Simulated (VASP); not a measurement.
# BeTl with RPBE: from relaxation to properties

Aim: relax BeTl, then compute properties on the relaxed cell. The steps: full relaxation (RPBE), second relaxation, density, ELF and potential (RPBE), band structure (RPBE), density of states (RPBE), core-level energies (RPBE) and vibrations at Γ (RPBE). The cell is invented: it takes the structure of a Materials Project entry for TlHg (space group 166 there), with some of its atoms replaced by other elements, volume scaled by an estimate. It may not be a known or stable phase. Left out of this account: at least 1 further run (elastic: elastic constants of a metal on too coarse a mesh). The atoms of the start are displaced at random from the sites of a R-3m cell.

Main program and level: VASP 6.6.1; RPBE; plane waves and PAW (Tl_d, Be); invented cell.

## 1. The structure

Before any relaxation, the start is as follows. Symmetry: P1, No. 1, triclinic system. Conventional cell: a = 3.094 Å, b = 3.094 Å, c = 5.140 Å, α = 72.49°, β = 72.49°, γ = 60.00°. Tl has 6 Be at 2.98 to 3.02 Å and 6 Tl at 3.09 Å nearest. Be has 6 Tl at 2.98 to 3.02 Å nearest. It derives from TlHg. It takes the structure of a Materials Project entry for TlHg (space group 166 there), with some of its atoms replaced by other elements, volume scaled by an estimate. Farther neighbours are not listed.

## 2. Full relaxation (RPBE)

Properties are meant for the cell that this level of theory prefers, so cell and atoms are relaxed first (ISIF = 3) until forces and stress are small; EDIFFG sets the threshold. RPBE by itself binds more weakly than PBE and expands cells.

INCAR

```
SYSTEM = BeTl
PREC = Accurate
ENCUT = 400
EDIFF = 1E-06
NELM = 100
ISMEAR = -1
SIGMA = 0.05
LREAL = .FALSE.
ALGO = Normal
GGA = RP
LORBIT = 11
LWAVE = .FALSE.
LCHARG = .FALSE.
IBRION = 2
NSW = 60
ISIF = 3
EDIFFG = -0.01
```

POSCAR

```
BeTl
1.0
    1.5469200000      0.8931150000      4.8198360000
   -1.5469200000      0.8931150000      4.8198360000
    0.0000000000     -1.7862300000      4.8198360000
Tl Be
1 1
Direct
    0.5061000000      0.4974100000      0.4995000000
   -0.0040890000     -0.0025070000      0.0072340000
```

KPOINTS

```
Automatic mesh
0
Gamma
10 10 10
0 0 0
```

Potentials, in the order of the species: Tl_d and Be (PBE family, release 64).

Launch:

```console
$ mpirun -np 1 vasp_std
```

The log of the run:

```text
[banner, memory and clock lines left out]
running    1 mpi-ranks, on    1 nodes
 distrk:  each k-point on    1 cores,    1 groups
 distr:  one band on    1 cores,    1 groups

 POSCAR found type information on POSCAR TlBe
 POSCAR found :  2 types and       2 ions
|                                                                             |
|               ----> ADVICE to this user running VASP <----                  |
|                                                                             |
|     You enforced a specific xc type in the INCAR file but a different       |
|     [... a line on the potential file left out ...]
|     I HOPE YOU KNOW WHAT YOU ARE DOING!                                     |
|                                                                             |

 LDA part: xc-table for (Slater+PW92), standard interpolation
 POSCAR, INCAR and KPOINTS ok, starting setup
 FFT: planning ... GRIDC
 FFT: planning ... GRID_SOFT
 FFT: planning ... GRID
 WAVECAR not read
 entering main loop
       N       E                     dE             d eps       ncg     rms          rms(c)
DAV:   1     0.475216874264E+02    0.47522E+02   -0.67956E+03 11296   0.975E+02
DAV:   2    -0.258103586113E+01   -0.50103E+02   -0.48356E+02 12195   0.207E+02
DAV:   3    -0.344264486237E+01   -0.86161E+00   -0.84331E+00 13528   0.257E+01
DAV:   4    -0.345044216410E+01   -0.77973E-02   -0.77692E-02 11777   0.234E+00
DAV:   5    -0.345054190985E+01   -0.99746E-04   -0.99734E-04 13320   0.280E-01    0.489E+00
DAV:   6    -0.340990307673E+01    0.40639E-01   -0.96577E-02 12384   0.327E+00    0.338E+00
DAV:   7    -0.340590533630E+01    0.39977E-02   -0.34975E-02 12378   0.209E+00    0.752E-01
DAV:   8    -0.340517047361E+01    0.73486E-03   -0.41567E-03 12312   0.618E-01    0.566E-02
DAV:   9    -0.340517904520E+01   -0.85716E-05   -0.12340E-04 12138   0.107E-01    0.211E-02
DAV:  10    -0.340518501884E+01   -0.59736E-05   -0.10761E-05 12825   0.347E-02    0.906E-03
DAV:  11    -0.340518516558E+01   -0.14674E-06   -0.78819E-07  7314   0.826E-03
   1 F= -.34051852E+01 E0= -.34017742E+01  d E =-.340519E+01
 curvature:   0.00 expect dE= 0.000E+00 dE for cont linesearch  0.000E+00
 trial: gam= 0.00000 g(F)=  0.414E-04 g(S)=  0.126E+00 ort = 0.000E+00 (trialstep = 0.100E+01)
 search vector abs. value=  0.126E+00
 bond charge predicted
       N       E                     dE             d eps       ncg     rms          rms(c)
DAV:   1    -0.394209065703E+01   -0.53691E+00   -0.14550E+01 11898   0.360E+01    0.297E+00
DAV:   2    -0.362286109615E+01    0.31923E+00   -0.33187E-01 11874   0.597E+00    0.159E+00
DAV:   3    -0.351866711191E+01    0.10419E+00   -0.20568E-01 12552   0.460E+00    0.683E-01
DAV:   4    -0.351638155546E+01    0.22856E-02   -0.12943E-02 11802   0.107E+00    0.120E-01
DAV:   5    -0.351610663377E+01    0.27492E-03   -0.10631E-03 12960   0.358E-01    0.281E-02
DAV:   6    -0.351610133821E+01    0.52956E-05   -0.53339E-05 12180   0.798E-02    0.128E-02
DAV:   7    -0.351610223585E+01   -0.89765E-06   -0.30691E-06 12035   0.184E-02
   2 F= -.35161022E+01 E0= -.35139349E+01  d E =-.110917E+00
[... from here on, the cycles between the ionic steps are left out ...]
   3 F= -.36523149E+01 E0= -.36483479E+01  d E =-.247130E+00
   4 F= -.36479991E+01 E0= -.36447461E+01  d E =-.242814E+00
   5 F= -.36776146E+01 E0= -.36737452E+01  d E =-.272429E+00
   6 F= -.37517466E+01 E0= -.37498841E+01  d E =-.741320E-01
   7 F= -.37573675E+01 E0= -.37554506E+01  d E =-.797529E-01
   8 F= -.37720051E+01 E0= -.37700223E+01  d E =-.146376E-01
   9 F= -.37761288E+01 E0= -.37735115E+01  d E =-.187612E-01
  10 F= -.37764456E+01 E0= -.37737379E+01  d E =-.190780E-01
  11 F= -.37764432E+01 E0= -.37737416E+01  d E =-.190757E-01
  12 F= -.37765194E+01 E0= -.37738139E+01  d E =-.762462E-04
  13 F= -.37766806E+01 E0= -.37739646E+01  d E =-.237447E-03
  14 F= -.37767046E+01 E0= -.37739721E+01  d E =-.261413E-03
  15 F= -.37767423E+01 E0= -.37740163E+01  d E =-.299110E-03
 curvature:  -4.13 expect dE=-0.128E-03 dE for cont linesearch -0.620E-08
 trial: gam= 0.35937 g(F)=  0.217E-05 g(S)=  0.289E-04 ort = 0.321E-06 (trialstep = 0.261E+01)
 search vector abs. value=  0.402E-04
 bond charge predicted
       N       E                     dE             d eps       ncg     rms          rms(c)
DAV:   1    -0.377872021442E+01   -0.19780E-02   -0.51314E-02 11289   0.222E+00    0.267E-01
DAV:   2    -0.377694308633E+01    0.17771E-02   -0.43448E-03 11583   0.738E-01    0.845E-02
DAV:   3    -0.377675134571E+01    0.19174E-03   -0.62148E-04 12234   0.262E-01    0.681E-02
DAV:   4    -0.377674237401E+01    0.89717E-05   -0.43202E-05 12018   0.435E-02    0.580E-03
DAV:   5    -0.377674207075E+01    0.30327E-06   -0.21981E-06 12044   0.160E-02
  16 F= -.37767421E+01 E0= -.37740287E+01  d E =0.225859E-06
 trial-energy change:    0.000000  1 .order   -0.000020   -0.000081    0.000041
 step:   1.0967(harm=  1.7390)  dis= 0.00052  next Energy=    -3.776758 (dE=-0.156E-04)
 reached required accuracy - stopping structural energy minimisation
```

Run time: 20 min. Hardware: 1 MPI rank of Intel Xeon 6975P-C (Granite Rapids), shared host; peak memory 0.37 GiB.

Lines that name or quote the potential files are left out of all logs, and their timing lines are given in words.

Parts of OUTCAR (step 2):

```text
ion  position               nearest neighbor table
   1  0.506  0.497  0.499-   2 2.98   2 2.99   2 2.99   2 3.01   2 3.01   2 3.02
   2  0.996  0.997  0.007-   1 2.98   1 2.99   1 2.99   1 3.01   1 3.01   1 3.02

  LATTYP: Found a trigonal (rhomboedric) cell.
 ALAT       =     5.1401784946
 COS(alpha) =     0.8188620183

 Subroutine GETGRP returns: Found  1 space group operations
 (whereof  1 operations were pure point group operations)

The static configuration has the point symmetry C_1 .

 Found    504 irreducible k-points:

   k-points           NKPTS =    504   k-points in BZ     NKDIM =    504   number of bands    NBANDS=     11

   dimension x,y,z NGX =    36 NGY =   36 NGZ =   36
   dimension x,y,z NGXF=    72 NGYF=   72 NGZF=   72

   ENCUT  =  400.0 eV  29.40 Ry    5.42 a.u.   8.38  8.38  8.38*2*pi/ulx,y,z

   NELECT =      15.0000    total number of electrons

 k-points in reciprocal lattice and weights: Automatic mesh
   0.00000000  0.00000000  0.00000000       0.001
   0.10000000  0.00000000  0.00000000       0.002
   0.00000000  0.10000000  0.00000000       0.002
  -0.00000000 -0.00000000  0.10000000       0.002
   0.20000000  0.00000000  0.00000000       0.002
   0.00000000  0.20000000  0.00000000       0.002
  -0.00000000 -0.00000000  0.20000000       0.002
   0.30000000  0.00000000  0.00000000       0.002
   0.00000000  0.30000000  0.00000000       0.002
[...]
0.50000000  0.40000000 -0.40000000       0.002
   0.50000000  0.50000000  0.50000000       0.001

 average (electrostatic) potential at core
       1 -83.4620       2 -34.9047

 E-fermi :   6.2139

 k-point     1 :       0.0000    0.0000    0.0000
  band No.  band energies     occupation
    ...
      3      -5.3174      2.00000
      4      -5.0750      2.00000
      5      -5.0749      2.00000
      6      -3.8846      2.00000
      7       5.9016      1.99613
      8       9.3901      0.00000
      9      11.1255      0.00000
     10      11.1259      0.00000
     11      16.0343      0.00000

 k-point     2 :       0.1000    0.0000    0.0000
  band No.  band energies     occupation
    ...
      3      -5.2756      2.00000
      4      -5.1082      2.00000
      5      -5.0857      2.00000
      6      -3.6993      2.00000
      7       5.9928      1.97624
      8       9.5524      0.00000
      9      10.3932      0.00000
     10      11.0468      0.00000
     11      15.2187      0.00000

 k-point     3 :       0.0000    0.1000    0.0000
  band No.  band energies     occupation
    ...
      3      -5.2761      2.00000
      4      -5.1081      2.00000
      5      -5.0857      2.00000
      6      -3.6993      2.00000
      7       5.9936      1.97590
      8       9.5517      0.00000
      9      10.3935      0.00000
     10      11.0464      0.00000
     11      15.2264      0.00000

  Total        0.0117408      0.0112066      0.0100566     -0.0003526     -0.0001505      0.0004190
  in kB        0.4844440      0.4624015      0.4149486     -0.0145495     -0.0062085      0.0172905
  external PRESSURE =       0.4539314 kB  Pullay stress =       0.0000000 kB

  energy-cutoff  :      400.00
  volume of cell :       38.83
      direct lattice vectors                 reciprocal lattice vectors
     1.717960462  0.992748531  3.795671921     0.290976142  0.167932404  0.087836845
    -1.718633216  0.992313659  3.796125004    -0.290995500  0.168006039  0.087766019
    -0.000712986 -1.984124669  3.795745240     0.000054093 -0.335952008  0.087842927

 POSITION                                       TOTAL-FORCE (eV/Angst)
 -----------------------------------------------------------------------------------
      0.00520     -0.00805      5.70057         0.000554      0.000771      0.000917
     -1.71232      0.98441      3.80317        -0.000554     -0.000771     -0.000917
 -----------------------------------------------------------------------------------
    total drift:                                0.000147      0.000166      0.000004

  FREE ENERGIE OF THE ION-ELECTRON SYSTEM (eV)
  ---------------------------------------------------
  free  energy   TOTEN  =        -3.7767420707 eV

  energy  without entropy=       -3.7713152438  energy(sigma->0) =       -3.77402866

 reached required accuracy - stopping structural energy minimisation

 total charge
# of ion       s       p       d       tot
------------------------------------------
    1        1.091   0.601   9.617  11.309
    2        0.402   0.374   0.000   0.776
--------------------------------------------------
tot          1.494   0.974   9.617  12.085

[... 3 further parts left out ...]
```

CONTCAR:

```
BeTl
   1.00000000000000
     1.7179604618483841    0.9927485311736389    3.7956719205561749
    -1.7186332157215647    0.9923136592454969    3.7961250037267877
    -0.0007129862641643   -1.9841246690271497    3.7957452402203393
  Tl              Be
     1     1
Direct
     0.5008818436280377    0.4974511488849616    0.5034586688923546
     0.0011291563719654    0.9974518511150390    0.0032753311076398
```

This run has no spin polarisation. Its electron count is odd, so without a moment it is a metal by construction. The PAW data sets were made with PBE, which is usual practice but a small mismatch for other functionals.

Step by step:

| step | energy less that of the first step (eV) | largest force (eV/Å) | pressure (GPa) | volume (Å³) |
| --- | --- | --- | --- | --- |
| 1 | 0.0000 | 0.0207 | 1.60 | 39.95 |
| 2 | -0.1109 | 0.0159 | -1.17 | 41.06 |
| 3 | -0.2471 | 0.0128 | -4.13 | 42.96 |
| 4 | -0.2428 | 0.0233 | -4.39 | 45.40 |
| 5 | -0.2724 | 0.0126 | -4.56 | 44.14 |
| 6 | -0.3466 | 0.0253 | -2.64 | 41.65 |
| 7 | -0.3522 | 0.0296 | -1.93 | 40.95 |
| 8 | -0.3668 | 0.0282 | -1.00 | 39.91 |
| 9 | -0.3709 | 0.0268 | -0.25 | 39.15 |
| 10 | -0.3713 | 0.0262 | 0.07 | 38.86 |
| 11 | -0.3713 | 0.0263 | 0.00 | 38.90 |
| 12 | -0.3713 | 0.0228 | 0.01 | 38.91 |
| 13 | -0.3715 | 0.0132 | -0.03 | 38.94 |
| 14 | -0.3715 | 0.0086 | -0.11 | 38.99 |
| 15 | -0.3716 | 0.0047 | -0.08 | 38.97 |
| 16 | -0.3716 | 0.0013 | 0.05 | 38.83 |

| cell as run | before | after | change |
| --- | --- | --- | --- |
| a (Å) | 5.140 | 4.283 | -16.7 % |
| b (Å) | 5.140 | 4.284 | -16.7 % |
| c (Å) | 5.140 | 4.283 | -16.7 % |
| α (°) | 35.03 | 47.30 | +35.0 % |
| β (°) | 35.03 | 47.32 | +35.1 % |
| γ (°) | 35.03 | 47.30 | +35.0 % |
| volume (Å³/atom) | 19.98 | 19.41 | -2.8 % |

The atoms that moved most (Å, as changes of fractional coordinates times the final cell):

| atom | dx | dy | dz | length |
| --- | --- | --- | --- | --- |
| Tl1 | -0.009 | -0.013 | -0.005 | 0.016 |
| Be2 | 0.009 | 0.013 | 0.005 | 0.016 |

The relaxed structure:

```
Tl Be
1.0
     1.71796    0.99275    3.79567
    -1.71863    0.99231    3.79612
    -0.00071   -1.98412    3.79575
Tl Be
1 1
Direct
  0.50088 0.49745 0.50346
  0.00113 0.99745 0.00328
```

Numbers from this step:

| Item | Value |
| --- | --- |
| electrons | 15 |
| bands | 11 |
| irreducible k-points | 504 |
| symmetry operations | 1 |
| free energy (TOTEN) | -3.777 eV |
| energy at zero smearing | -3.774 eV |
| Fermi energy | 6.214 eV |
| pressure | 0.04539 GPa |
| metallic, judged on the points sampled | yes |
| SCF cycles over all ionic steps | 108 |

It ends with a largest force of 0.001 eV/Å and a pressure of 0.05 GPa.

(Part 1 of 4 ends here.)

[Lines on the potential files, build, host, timing and source positions are cut from VASP's logs without a mark.]

[Logs are printed without paths, hosts, clocks, repeated set-up lines and the standing remarks that a program may print on its own settings, such as how far it seeks lower states.]

[Hosts, paths, dates, database ids (printed as entryN), source tags and the programs' standing remarks are cut or masked in the printed files.]

[A measured line is paired with the nearest computed mode of its activity, which favours agreement.]

[In band tables of VASP the shares of atoms and orbitals are scaled to a sum of 1 inside the atoms' spheres.]
